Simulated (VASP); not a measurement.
# Sb2TeO2 (P1) in VASP: a series of runs, part 2 of 2

VASP 6.6.1. The steps go on from the part before.

### 4 Single point, r2SCAN

This run uses another cell than the first one, of 20.93 Å³/atom, 1.012 times its volume.

The input, INCAR:

```
ALGO = Normal
EDIFF = 1E-6
ENCUT = 520
ISIF = 2
ISMEAR = 0
KPAR = 8
LASPH = T
LCHARG = F
LMIXTAU = T
LREAL = F
LWAVE = F
METAGGA = R2SCAN
NBANDS = 39
NELM = 150
PREC = Accurate
SIGMA = 0.1
```

The input, KPOINTS:

```
k-points
0
Gamma
  6 6 4
```

The input, POSCAR:

```
Sb2TeO2                                 
1.0
    4.1025148983     -0.0118450734      0.0001213268
   -0.1689153753      4.1028827073     -0.0076867966
   -0.3357421943     -0.3428555977     12.4344446761
  Sb              Te              O             
     4     2     4
Direct
     0.5914039563658338    0.4105420353278896    0.8458321825793512
     0.0780197076820251    0.8957627797396797    0.6578533400325959
     0.0374389193220971    0.0867948416274394    0.3495996052498724
     0.4025074616107409    0.4494165359407354    0.1542314804567662
     0.9736340651024190    0.0320562552292119    0.0023762287711863
     0.4569746138070616    0.5112424385349105    0.5020818660084679
     0.9968846405318185    0.4912420065003750    0.7520060542842175
     0.4977215578758667    0.9901498335532208    0.7520251822596722
     0.4390976883118640    0.0491776547278536    0.2519815808670437
     0.9946723993902834    0.4931838088186863    0.2520997494908390
```

Potentials or basis: VASP PAW PBE potentials, release 64 (Sb, Te, O).

Launch:

```console
$ cat potpaw_PBE.64/Sb/POTCAR potpaw_PBE.64/Te/POTCAR potpaw_PBE.64/O/POTCAR > POTCAR
$ mpirun -np 8 vasp_std > vasp.out
```

OUTCAR:

```text
EDIFF = 1E-6
   ENCUT = 520
   ISIF = 2
   ISMEAR = 0
   LASPH = T
   LREAL = F
   METAGGA = R2SCAN
   NELM = 150
   PREC = Accurate

 ion  position               nearest neighbor table
   1  0.591  0.411  0.846-   8 2.07   7 2.08   7 2.71   8 2.72   5 2.98   5 3.46   5 3.57   2 3.67
                             2 3.69   2 3.77   2 3.78
   2  0.078  0.896  0.658-   8 2.07   7 2.08   7 2.72   8 2.72   6 2.98   6 3.46   6 3.56   1 3.67
                             1 3.69   1 3.77   1 3.78
   3  0.037  0.087  0.350-   9 2.08  10 2.10  10 2.69   9 2.71   6 3.00   4 3.25   6 3.55   6 3.57

   4  0.403  0.449  0.154-   9 2.08  10 2.11  10 2.68   9 2.71   5 3.00   3 3.25   5 3.52   5 3.58

   5  0.974  0.032  0.002-   1 2.98   4 3.00   1 3.46   4 3.52   1 3.57   4 3.58
   6  0.457  0.511  0.502-   2 2.98   3 3.00   2 3.46   3 3.55   2 3.56   3 3.57
   7  0.997  0.491  0.752-   1 2.08   2 2.08   1 2.71   2 2.72
   8  0.498  0.990  0.752-   1 2.07   2 2.07   1 2.72   2 2.72
   9  0.439  0.049  0.252-   4 2.08   3 2.08   3 2.71   4 2.71
  10  0.995  0.493  0.252-   3 2.10   4 2.11   4 2.68   3 2.69

  LATTYP: Found a triclinic cell.
[... 217 lines left out ...]
      4     -12.8804      2.00000
      5      -6.0465      2.00000
      6      -5.4734      2.00000
[... 997 lines left out ...]
     38      11.2253      0.00000
     39      11.3521      0.00000

 [... further k-points ...]

------------------------ aborting loop because EDIFF is reached ----------------------------------------

  FORCE on cell =-STRESS in cart. coord.  units (eV):
  Direction    XX          YY          ZZ          XY          YZ          ZX
  --------------------------------------------------------------------------------------
  -------------------------------------------------------------------------------------
  Total       -3.0971348     -3.1003109     -3.3344466     -0.1819807      0.3312335      0.3194119
  in kB      -23.7125792    -23.7368964    -25.5295083     -1.3932983      2.5360213      2.4455120
  external PRESSURE =     -24.3263280 kB  Pullay stress =       0.0000000 kB

 VOLUME and BASIS-vectors are now :
 -----------------------------------------------------------------------------
  energy-cutoff  :      520.00
  volume of cell :      209.26
      direct lattice vectors                 reciprocal lattice vectors
     4.102514898 -0.011845073  0.000121327     0.243781736  0.010049327  0.006859436
    -0.168915375  4.102882707 -0.007686797     0.000703638  0.243772669  0.006740556
    -0.335742194 -0.342855598 12.434444676    -0.000001944  0.000150599  0.080425866

 POSITION                                       TOTAL-FORCE (eV/Angst)
 -----------------------------------------------------------------------------------
      2.07292      1.38740     10.51437         0.303164     -0.284240     -0.367737
     -0.05210      3.44874      8.17316         0.296380     -0.287227      0.371818
      0.02156      0.23580      4.34641         0.323303      0.312105     -0.398957
      1.52360      1.78626      1.91438        -0.294647     -0.337000      0.392284
      3.98814      0.11918      0.02942         0.000114      0.120797     -0.015510
      1.61982      1.92001      6.23923        -0.119798     -0.002503      0.015253
      3.75428      1.74587      9.34712        -0.235936      0.225088      0.000076
      1.62217      3.79874      9.34346        -0.238292      0.226437     -0.001147
      1.70850      0.11018      3.13293        -0.338413      0.323423      0.001533
      3.91271      1.92526      3.13105         0.304124     -0.296880      0.002387
 -----------------------------------------------------------------------------------
    total drift:                                0.000967     -0.001202     -0.000514

  FREE ENERGIE OF THE ION-ELECTRON SYSTEM (eV)
  ---------------------------------------------------
  free  energy   TOTEN  =      -186.0040653027 eV

  energy  without entropy=     -186.0040652992  energy(sigma->0) =     -186.00406530
```

stdout:

```text
POSCAR found type information on POSCAR SbTeO
 POSCAR found :  3 types and      10 ions
 scaLAPACK will be used
 -----------------------------------------------------------------------------
|                                                                             |
|           W    W    AA    RRRRR   N    N  II  N    N   GGGG   !!!           |
|           W    W   A  A   R    R  NN   N  II  NN   N  G    G  !!!           |
|           W    W  A    A  R    R  N N  N  II  N N  N  G       !!!           |
[... 20 lines left out ...]
 -----------------------------------------------------------------------------

 LDA part: xc-table for (None), standard interpolation
 POSCAR, INCAR and KPOINTS ok, starting setup
 FFT: planning ... GRIDC
 FFT: planning ... GRID_SOFT
 FFT: planning ... GRID
 WAVECAR not read
 entering main loop
```

It took 3.3 min on 8 MPI ranks of Intel Xeon Platinum 8559C (Emerald Rapids), shared host; peak memory 0.68 GiB.

What came out:

* Free energy: -186.0041 eV
* Pressure: -2.4 GPa
* Largest force: 0.601 eV/Å
* Band gap on the k mesh: 0.73 eV, indirect (least direct gap 1.33 eV)

Forces on the atoms (eV/Å):
```
Sb   0.303 -0.284 -0.368
Sb   0.296 -0.287  0.372
Sb   0.323  0.312 -0.399
Sb  -0.295 -0.337  0.392
Te   0.000  0.121 -0.016
Te  -0.120 -0.003  0.015
O   -0.236  0.225  0.000
O   -0.238  0.226 -0.001
O   -0.338  0.323  0.002
O    0.304 -0.297  0.002
```

Stress tensor (GPa, compression positive):
```
-2.37 -0.14  0.24
-0.14 -2.37  0.25
 0.24  0.25 -2.55
```

Levels at points of the mesh, in eV from the valence-band top:
```
           k point  band 26  band 27  band 28  band 29  band 30  band 31
(0.00, 0.00, 0.00)    -1.13    -0.40    -0.38     0.95     1.73     2.22
(0.50, 0.00, 0.00)    -0.39    -0.21     0.00     2.25     2.54     2.60
(0.00, 0.50, 0.00)    -0.39    -0.20    -0.01     2.25     2.54     2.61
(0.50, 0.50, 0.00)    -1.97    -1.33    -0.99     0.73     1.17     2.89
(0.00, 0.00, 0.50)    -1.13    -0.48    -0.45     1.32     1.36     2.60
(0.50, 0.00, 0.50)    -0.37    -0.20     0.00     2.22     2.42     2.83
(0.00, 0.50, 0.50)    -0.37    -0.20    -0.01     2.23     2.42     2.83
(0.50, 0.50, 0.50)    -1.78    -1.39    -1.27     1.51     1.69     1.82
```

Caveat: the PAW data sets were made with another functional, which shifts forces and pressure a little; spin-orbit coupling is left out, which moves the levels of the heavy elements.
